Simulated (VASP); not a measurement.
Output of a VASP run:

### OSZICAR
```
       N       E                     dE             d eps       ncg     rms          rms(c)
DAV:   1     0.748908575560E+02    0.74891E+02   -0.70218E+03   384   0.116E+03
DAV:   2    -0.354488736568E+01   -0.78436E+02   -0.72133E+02   452   0.200E+02
DAV:   3    -0.811804975790E+01   -0.45732E+01   -0.45459E+01   520   0.464E+01
DAV:   4    -0.836243131273E+01   -0.24438E+00   -0.24420E+00   612   0.974E+00
DAV:   5    -0.836478695047E+01   -0.23556E-02   -0.23554E-02   512   0.103E+00    0.144E+01
DAV:   6    -0.826281070074E+01    0.10198E+00   -0.20721E-01   472   0.265E+00    0.868E+00
DAV:   7    -0.826834649478E+01   -0.55358E-02   -0.23364E-01   532   0.322E+00    0.983E-01
DAV:   8    -0.826759718472E+01    0.74931E-03   -0.26118E-02   480   0.812E-01    0.263E-01
DAV:   9    -0.826787988568E+01   -0.28270E-03   -0.93632E-04   488   0.234E-01    0.845E-02
DAV:  10    -0.826809208534E+01   -0.21220E-03   -0.16744E-04   464   0.933E-02    0.177E-02
DAV:  11    -0.826811832553E+01   -0.26240E-04   -0.26908E-05   488   0.351E-02    0.211E-02
DAV:  12    -0.826811944249E+01   -0.11170E-05   -0.23289E-06   508   0.939E-03    0.343E-03
DAV:  13    -0.826811944455E+01   -0.20632E-08   -0.34987E-07   304   0.354E-03
   1 F= -.82681194E+01 E0= -.82681194E+01  d E =-.826812E+01
```

**OUTCAR**
```
------------------------ aborting loop because EDIFF is reached ----------------------------------------
  FORCE on cell =-STRESS in cart. coord.  units (eV):
  Direction    XX          YY          ZZ          XY          YZ          ZX
  --------------------------------------------------------------------------------------
  Total        0.0010535      0.0010535      0.0010535     -0.0000000      0.0000000      0.0000000
  in kB        0.0222001      0.0222001      0.0222001     -0.0000000      0.0000000      0.0000000
  external PRESSURE =       0.0222001 kB  Pullay stress =       0.0000000 kB
  volume of cell :       76.03
      direct lattice vectors                 reciprocal lattice vectors
     0.000000000  3.362460235  3.362460235    -0.148700643  0.148700643  0.148700643
     3.362460235  0.000000000  3.362460235     0.148700643 -0.148700643  0.148700643
     3.362460235  3.362460235  0.000000000     0.148700643  0.148700643 -0.148700643
 POSITION                                       TOTAL-FORCE (eV/Angst)
 -----------------------------------------------------------------------------------
      0.00000      0.00000      0.00000         0.000000      0.000000      0.000000
      3.36246      3.36246      3.36246        -0.000000     -0.000000     -0.000000
 -----------------------------------------------------------------------------------
    total drift:                                0.000000      0.000000      0.000000
  FREE ENERGIE OF THE ION-ELECTRON SYSTEM (eV)
  ---------------------------------------------------
  free  energy   TOTEN  =        -8.2681194446 eV

  energy  without entropy=       -8.2681194446  energy(sigma->0) =       -8.26811944

 reached required accuracy - stopping structural energy minimisation
```
(Selected blocks of OUTCAR.)

POSCAR:
```
SrTe
1
   -0.0000000000     3.3624602352     3.3624602352
    3.3624602352    -0.0000000000     3.3624602352
    3.3624602352     3.3624602352     0.0000000000
Sr Te
1 1
Direct
  0.0000000000   0.0000000000   0.0000000000
  0.5000000000   0.5000000000   0.5000000000
```

Problem. Reconstruct the remaining input files.

Solution. One answer among several that fit: the input of the run itself, PBE GGA, plane waves, VASP's PBE PAW potentials (set 64).

INCAR:
```
! general
SYSTEM   =  SrTe
PREC     =  Accurate
ENCUT    =  520   ! plane-wave cut-off (eV)
LREAL    =  .False.   ! projection in real space or not
LASPH    =  .True.   ! aspherical one-centre terms

! electronic loop
EDIFF    =  1E-6
NELM     =  100   ! most electronic steps
ALGO     =  Normal   ! blocked Davidson
LMAXMIX  =  4

! smearing
ISMEAR   =  0
SIGMA    =  0.05   ! width (eV)

! functional
GGA      =  PE

! ions
IBRION   =  2
NSW      =  60
ISIF     =  3
EDIFFG   =  -0.01

! output
LWAVE    =  .False.
LCHARG   =  .False.
```

### KPOINTS
```
Automatic mesh
0
Gamma
6 6 6
0 0 0
```

POTCAR, in this order: Sr_sv Te (PBE.64 set). Program: vasp_std.

The compound is SrTe in the rock salt structure. It was relaxed first. The start is the result of an earlier pass.
